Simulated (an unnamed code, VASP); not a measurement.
# GeF2: VASP beside the unnamed code, part 2 of 2

One calculation is typed for both programs; each brings its own data sets and cutoff. How far apart do they land? The cell is generated by rule, not measured, and may not be a known phase. The cell is taken from a series of runs on this material, whose earlier steps may have relaxed, scaled, displaced or heated it; both programs get it as it stands.

VASP 6.6.1 and the unnamed code.

So far. Step 2 (unnamed code: single point, PBEsol): The run ends at a pressure of 4.48 GPa, with forces up to 2.3 eV/Å. Step 3 (VASP: single point, PBEsol): The run ends at a pressure of 4.46 GPa, with forces up to 2.4 eV/Å.

The structure was built from a prototype and need not be the compound's stable phase.

### 5. The unnamed code: single point, PBEsol

Level of this step: the unnamed code beside VASP: Kohn-Sham DFT, plane waves, PBEsol (unnamed code).

With cell and atoms fixed, the geometry can't cause a difference; cores, projectors, grids and the points listed under the comparison can.

The cell is taken from a series of runs on this material, whose earlier steps may have relaxed, scaled, displaced or heated it; both programs get it as it stands.

Contents of input.yaml:

```yaml
crystal:
  lattice:
    - [-3.5375511125, 0.0, 0.0]
    - [0.0, 0.0, -4.8089206362]
    - [-1.7687755562, -9.1908273919, 0.0]
  atoms:
    - { symbol: Ge, position: [0.3333333023, 0.0, 0.3333333333] }
    - { symbol: Ge, position: [0.005917992, 0.0, 0.0] }
    - { symbol: Ge, position: [0.6607487058, 0.0, 0.6666666667] }
    - { symbol: F, position: [0.7777322908, 0.7981774154, 0.4444444444] }
    - { symbol: F, position: [0.4331826727, 0.7981774154, 0.1111111111] }
    - { symbol: F, position: [0.1224183682, 0.7981774154, 0.7777777778] }
    - { symbol: F, position: [0.2334839344, 0.2018225846, 0.5555555556] }
    - { symbol: F, position: [0.8889344944, 0.2018225846, 0.2222222222] }
    - { symbol: F, position: [0.5442486464, 0.2018225846, 0.8888888889] }
kpoints:
  mp_grid: { grid: [8, 6, 8] }
hamiltonian:
  xc: pbesol
scf:
  occupations: { method: gaussian, width: 0.02 }
output:
  forces: true
  stress: true
  eigenvalues: true
```

Started as:

```console
$ dft run input.yaml --threads 4 --pin off --max-ram 7168MiB --backend cpu --events-out ev --progress --plain --runs-dir out
```

Numbers of over 12 decimals in the logs are rounded to 6 here.

The program printed:

```text
[...]
Crystal: 9 atoms, lattice volume = 156.353 Å³
Basis set: ecut = 420 eV, 3039 PW (Γ), exchange–correlation on 48×72×128 points (8 copies of the dense FFT grid, shifted against one another)
Bands: 51, of which v1, the nominal top of the filled ones, is band 42 counted from 1 (41 counted from 0)
Symmetry: 2 space group operations
[...]
k-points: 196 of 384
[...]
k-point 0: bands = [... 38 lower, -0.0970, 0.2552, 2.0367, 2.0423, 5.6560, 6.6319, 6.6465, 7.8593, ... 3 higher]
  k-point 1: bands = [... 38 lower, -0.0942, 0.3277, 1.8422, 2.1915, 5.6924, 6.6027, 6.6421, 7.7440, ... 3 higher]
  k-point 2: bands = [... 38 lower, -0.0885, 0.5167, 1.6051, 2.2973, 5.7979, 6.5529, 6.5738, 7.7499, ... 3 higher]
  k-point 195: bands = [... 38 lower, -0.2614, 2.3309, 2.4040, 2.4838, 6.3286, 6.7269, 6.8053, 8.0248, ... 3 higher]
[key lines of the parts left out:]
SCF converged after 8 iterations
Free energy (F): -17562.743964 eV
Fermi energy:    3.803389 eV
P = ⅓ Tr σ = 0.0409 GPa (0.409 kbar)
```

It took 22 s on 4 threads of AMD EPYC 7R13 (Zen 3), shared host; peak memory 1.2 GiB.

The run ends at a pressure of 0.04 GPa, with forces up to 0.20 eV/Å.

### 6. VASP: single point, PBEsol

The same cell, functional, mesh and smearing now go to VASP, with its own data sets and cutoff.

Contents of INCAR:

```
SYSTEM = GeF2
PREC = Accurate
ENCUT = 600
EDIFF = 1E-06
NELM = 120
ISMEAR = 0
SIGMA = 0.02
LREAL = .FALSE.
ALGO = Normal
GGA = PS
NBANDS = 52
LORBIT = 11
LWAVE = .FALSE.
LCHARG = .FALSE.
ISIF = 2
LASPH = .TRUE.
GGA_COMPAT = .FALSE.
EFERMI = MIDGAP
KPAR = 2
```

Contents of POSCAR:

```
GeF2
1.0
   -3.5375511125      0.0000000000      0.0000000000
    0.0000000000      0.0000000000     -4.8089206362
   -1.7687755562     -9.1908273919      0.0000000000
Ge F
3 6
Direct
    0.3333333023      0.0000000000      0.3333333333
    0.0059179454      0.0000000000      1.0000000000
    0.6607486592      0.0000000000      0.6666666667
    0.7777322005      0.7981774154      0.4444444444
    0.4331826715      0.7981774154      0.1111111111
    0.1224181632      0.7981774154      0.7777777778
    0.2334839332      0.2018225846      0.5555555556
    0.8889344041      0.2018225846      0.2222222222
    0.5442484414      0.2018225846      0.8888888889
```

Contents of KPOINTS:

```
Automatic mesh
0
Gamma
8 6 8
0 0 0
```

PAW data sets: Ge_d and F (PBE family, release 64).

Started as:

```console
$ mpirun -np 2 vasp_std
```

The program printed:

```text
[banner, memory and clock lines left out]
running    2 mpi-ranks, on    1 nodes
[...]
[... a notice as in an earlier step ...]

 LDA part: xc-table for (Slater+PW92), standard interpolation
 POSCAR, INCAR and KPOINTS ok, starting setup
[...]
entering main loop
       N       E                     dE             d eps       ncg     rms          rms(c)
DAV:   1     0.132644783721E+04    0.13264E+04   -0.43026E+04 27924   0.383E+03
DAV:   2     0.245297861007E+03   -0.10811E+04   -0.10199E+04 22176   0.118E+03
DAV:   3    -0.202129663424E+02   -0.26551E+03   -0.25707E+03 22852   0.288E+02
DAV:   4    -0.463568754518E+02   -0.26144E+02   -0.25875E+02 23840   0.105E+02
[...]
DAV:  12    -0.429789665004E+02   -0.31879E-04   -0.89537E-05 23688   0.120E-01    0.161E-02
DAV:  13    -0.429789707250E+02   -0.42246E-05   -0.24229E-05 25572   0.947E-02    0.280E-03
DAV:  14    -0.429789716631E+02   -0.93809E-06   -0.80408E-06 22748   0.440E-02
   1 F= -.42978972E+02 E0= -.42978972E+02  d E =0.000000E+00
```

Hardware: 2 MPI ranks of Intel Xeon Platinum 8488C (Sapphire Rapids), shared host.

OUTCAR, selected parts (step 6):

```text
  Total       -0.0225278     -0.0949127     -0.2616173      0.0006876      0.0248973     -0.0003790
  in kB       -0.2308471     -0.9725907     -2.6808473      0.0070463      0.2551274     -0.0038837
  external PRESSURE =      -1.2947617 kB  Pullay stress =       0.0000000 kB

 POSITION                                       TOTAL-FORCE (eV/Angst)
 -----------------------------------------------------------------------------------
     -1.76878     -3.06361      0.00000         0.000000      0.000000      0.000000
     -0.02094      0.00000      0.00000        -0.185923      0.001976      0.000078
     -3.51662     -6.12722      0.00000         0.185923     -0.001976     -0.000078
     -3.53739     -4.08481     -3.83837        -0.000146      0.003413      0.012576
     -1.72894     -1.02120     -3.83837         0.093098      0.001086      0.011896
     -1.80877     -7.14842     -3.83837        -0.093196      0.009049      0.017752
     -1.80861     -5.10602     -0.97055        -0.093098     -0.001086     -0.011896
     -3.53771     -2.04241     -0.97055         0.000146     -0.003413     -0.012576
     -3.49755     -8.16962     -0.97055         0.093196     -0.009049     -0.017752
 -----------------------------------------------------------------------------------
    total drift:                               -0.000019     -0.000073     -0.000001

  FREE ENERGIE OF THE ION-ELECTRON SYSTEM (eV)
  ---------------------------------------------------
  free  energy   TOTEN  =       -42.9789716631 eV

  energy  without entropy=      -42.9789716631  energy(sigma->0) =      -42.97897166

[... 3 further parts left out ...]
[key lines of the parts left out:]
E-fermi :   1.2636
```

The run ends at a pressure of -0.13 GPa, with forces up to 0.19 eV/Å.

### 7. Differences

The two programs side by side:

| quantity | unnamed code | VASP | difference |
| --- | --- | --- | --- |
| pressure (GPa) | 0.04 | -0.13 | +0.17 |
| gap on the k mesh (eV) | 2.226 | 2.223 | +0.003 |

Forces (eV/Å; atoms numbered as in POSCAR):

| atom | unnamed code x, y, z | VASP x, y, z |
| --- | --- | --- |
| Ge1 | 0.000, 0.000, 0.000 | 0.000, 0.000, 0.000 |
| Ge2 | -0.202, 0.002, 0.000 | -0.186, 0.002, 0.000 |
| Ge3 | 0.202, -0.002, 0.000 | 0.186, -0.002, 0.000 |
| F4 | 0.000, 0.003, 0.002 | 0.000, 0.003, 0.013 |
| F5 | 0.100, 0.002, 0.001 | 0.093, 0.001, 0.012 |
| F6 | -0.101, 0.010, 0.006 | -0.093, 0.009, 0.018 |
| F7 | -0.100, -0.002, -0.001 | -0.093, -0.001, -0.012 |
| F8 | 0.000, -0.003, -0.002 | 0.000, -0.003, -0.013 |
| F9 | 0.101, -0.010, -0.006 | 0.093, -0.009, -0.018 |

The forces differ by 7.4 meV/Å r.m.s., which is 11.9 % of the r.m.s. force of 0.06 eV/Å (both taken over all components). A gap on the mesh is an upper bound, since the band edges may lie between its points.

### 8. VASP: single point, PBEsol

With cell and atoms fixed, the geometry can't cause a difference; cores, projectors, grids and the points listed under the comparison can.

INCAR is that of step 6.

Contents of POSCAR:

```
GeF2
1.0
   -3.5375511125      0.0000000000      0.0000000000
    0.0000000000      0.0000000000     -4.8089206362
   -1.7687755562     -9.1908273919      0.0000000000
Ge F
3 6
Direct
    0.3333332712      0.0000000000      0.3333333333
    0.0118358907      0.0000000000      1.0000000000
    0.6548306517      0.0000000000      0.6666666667
    0.7776866231      0.7981774154      0.4444444444
    0.4219208984      0.7981774154      0.1111111111
    0.1337252152      0.7981774154      0.7777777778
    0.2447456440      0.2018225846      0.5555555556
    0.8889799193      0.2018225846      0.2222222222
    0.5329413272      0.2018225846      0.8888888889
```

KPOINTS is that of step 6.

Started as:

```console
$ mpirun -np 2 vasp_std
```

The program printed:

```text
[... set-up lines as in an earlier step ...]
 entering main loop
       N       E                     dE             d eps       ncg     rms          rms(c)
DAV:   1     0.132266166780E+04    0.13227E+04   -0.43060E+04 28048   0.383E+03
DAV:   2     0.246306397585E+03   -0.10764E+04   -0.10158E+04 22064   0.117E+03
DAV:   3    -0.201471248044E+02   -0.26645E+03   -0.25806E+03 22904   0.288E+02
DAV:   4    -0.463669294266E+02   -0.26220E+02   -0.25948E+02 23868   0.105E+02
[...]
DAV:  13    -0.430117825010E+02   -0.32820E-05   -0.23666E-05 26808   0.689E-02    0.382E-03
DAV:  14    -0.430117836615E+02   -0.11606E-05   -0.73040E-06 21088   0.224E-02    0.150E-03
DAV:  15    -0.430117836984E+02   -0.36845E-07   -0.48424E-07 13384   0.142E-02
   1 F= -.43011784E+02 E0= -.43011784E+02  d E =0.000000E+00
```

OUTCAR, selected parts (step 8):

```text
  Total        0.2882113      0.0009239     -0.1617160      0.0026963      0.0951543     -0.0034909
  in kB        2.9533619      0.0094673     -1.6571375      0.0276293      0.9750659     -0.0357718
  external PRESSURE =       0.4352306 kB  Pullay stress =       0.0000000 kB

 POSITION                                       TOTAL-FORCE (eV/Angst)
 -----------------------------------------------------------------------------------
     -1.76878     -3.06361      0.00000        -0.000000     -0.000000      0.000000
     -0.04187      0.00000      0.00000        -0.344535      0.006248      0.000215
     -3.49568     -6.12722      0.00000         0.344535     -0.006248     -0.000215
     -3.53723     -4.08481     -3.83837        -0.000160      0.013797      0.016916
     -1.68910     -1.02120     -3.83837         0.172610      0.003356      0.015877
     -1.84877     -7.14842     -3.83837        -0.174986      0.034553      0.038563
     -1.84845     -5.10602     -0.97055        -0.172610     -0.003356     -0.015877
     -3.53787     -2.04241     -0.97055         0.000160     -0.013797     -0.016916
     -3.45755     -8.16962     -0.97055         0.174986     -0.034553     -0.038563
 -----------------------------------------------------------------------------------
    total drift:                                0.000022     -0.000006      0.000110

  FREE ENERGIE OF THE ION-ELECTRON SYSTEM (eV)
  ---------------------------------------------------
  free  energy   TOTEN  =       -43.0117836984 eV

  energy  without entropy=      -43.0117836984  energy(sigma->0) =      -43.01178370

[... 2 parts as in an earlier step ...]

[... 1 further part left out ...]
[key lines of the parts left out:]
E-fermi :   1.2756
```

The run ends at a pressure of 0.04 GPa, with forces up to 0.34 eV/Å.

### 9. The unnamed code: single point, PBEsol

The same cell, functional, mesh and smearing now go to the unnamed code, which takes its cutoff from its data sets.

The cell is taken from a series of runs on this material, whose earlier steps may have relaxed, scaled, displaced or heated it; both programs get it as it stands.

Contents of input.yaml:

```yaml
crystal:
  lattice:
    - [-3.5375511125, 0.0, 0.0]
    - [0.0, 0.0, -4.8089206362]
    - [-1.7687755562, -9.1908273919, 0.0]
  atoms:
    - { symbol: Ge, position: [0.3333332712, 0.0, 0.3333333333] }
    - { symbol: Ge, position: [0.0118359839, 0.0, 0.0] }
    - { symbol: Ge, position: [0.6548307449, 0.0, 0.6666666667] }
    - { symbol: F, position: [0.7776868037, 0.7981774154, 0.4444444444] }
    - { symbol: F, position: [0.4219209009, 0.7981774154, 0.1111111111] }
    - { symbol: F, position: [0.1337256253, 0.7981774154, 0.7777777778] }
    - { symbol: F, position: [0.2447456465, 0.2018225846, 0.5555555556] }
    - { symbol: F, position: [0.8889800999, 0.2018225846, 0.2222222222] }
    - { symbol: F, position: [0.5329417373, 0.2018225846, 0.8888888889] }
kpoints:
  mp_grid: { grid: [8, 6, 8] }
hamiltonian:
  xc: pbesol
scf:
  occupations: { method: gaussian, width: 0.02 }
output:
  forces: true
  stress: true
  eigenvalues: true
```

Started as:

```console
$ dft run input.yaml --threads 4 --pin off --max-ram 7168MiB --backend cpu --events-out ev --progress --plain --runs-dir out
```

The program printed:

```text
[...]
Crystal: 9 atoms, lattice volume = 156.353 Å³
Basis set: ecut = 420 eV, 3039 PW (Γ), exchange–correlation on 48×72×128 points (8 copies of the dense FFT grid, shifted against one another)
Bands: 51, of which v1, the nominal top of the filled ones, is band 42 counted from 1 (41 counted from 0)
Symmetry: 2 space group operations
[...]
k-point 0: bands = [... 38 lower, -0.1092, 0.2488, 2.0243, 2.0469, 5.6734, 6.6463, 6.7041, 7.8409, ... 3 higher]
  k-point 1: bands = [... 38 lower, -0.1065, 0.3215, 1.8370, 2.1892, 5.7099, 6.6225, 6.6921, 7.7399, ... 3 higher]
  k-point 2: bands = [... 38 lower, -0.1009, 0.5106, 1.5993, 2.2960, 5.8159, 6.5699, 6.6193, 7.7515, ... 3 higher]
  k-point 195: bands = [... 38 lower, -0.2630, 2.3130, 2.3730, 2.5325, 6.3313, 6.7091, 6.8511, 8.0261, ... 3 higher]
[key lines of the parts left out:]
SCF converged after 8 iterations
Free energy (F): -17562.779498 eV
Fermi energy:    3.814973 eV
P = ⅓ Tr σ = 0.1704 GPa (1.704 kbar)
```

Elapsed: 21 s, on 4 threads of AMD EPYC 7R13 (Zen 3), shared host; peak memory 1.2 GiB.

The run ends at a pressure of 0.17 GPa, with forces up to 0.38 eV/Å.

### 10. Comparison

The two programs side by side:

| quantity | unnamed code | VASP | difference |
| --- | --- | --- | --- |
| pressure (GPa) | 0.17 | 0.04 | +0.13 |
| gap on the k mesh (eV) | 2.229 | 2.226 | +0.004 |

Forces (eV/Å; atoms numbered as in POSCAR):

| atom | unnamed code x, y, z | VASP x, y, z |
| --- | --- | --- |
| Ge1 | 0.000, 0.000, 0.000 | 0.000, 0.000, 0.000 |
| Ge2 | -0.376, 0.006, 0.000 | -0.345, 0.006, 0.000 |
| Ge3 | 0.376, -0.006, 0.000 | 0.345, -0.006, 0.000 |
| F4 | 0.001, 0.014, 0.006 | 0.000, 0.014, 0.017 |
| F5 | 0.186, 0.006, 0.003 | 0.173, 0.003, 0.016 |
| F6 | -0.190, 0.037, 0.026 | -0.175, 0.035, 0.039 |
| F7 | -0.186, -0.006, -0.003 | -0.173, -0.003, -0.016 |
| F8 | -0.001, -0.014, -0.006 | 0.000, -0.014, -0.017 |
| F9 | 0.190, -0.037, -0.026 | 0.175, -0.035, -0.039 |

The forces differ by 12 meV/Å r.m.s., which is 10.0 % of the r.m.s. force of 0.12 eV/Å (both taken over all components). A gap on the mesh is an upper bound, since the band edges may lie between its points.

### 11. What came out

| Property | Result |
| --- | --- |
| r.m.s. force difference (single point, PBEsol) | 4.6 % of the r.m.s. force |
| r.m.s. force difference (single point, PBEsol) | 7.4 meV/Å |
| r.m.s. force difference (single point, PBEsol) | 12 meV/Å |

What this shows: The r.m.s. force difference is 4.6 % of the r.m.s. force (single point, PBEsol), beyond the 3 % picked in this series as the mark of a large difference. What causes the difference of the single point, PBEsol pair stays open here. 1 further run of this series is not shown here. Such differences can come from data sets, numerical settings and the points named under the comparisons, not from the functional's error against experiment.

[Lines on the potential files, build, host, timing and source positions are cut from VASP's logs without a mark.]

[Logs are printed without paths, hosts, clocks, repeated set-up lines and the standing remarks that a program may print on its own settings, such as how far it seeks lower states.]

[Hosts, paths, dates, database ids (printed as entryN), source tags and the programs' standing remarks are cut or masked in the printed files.]
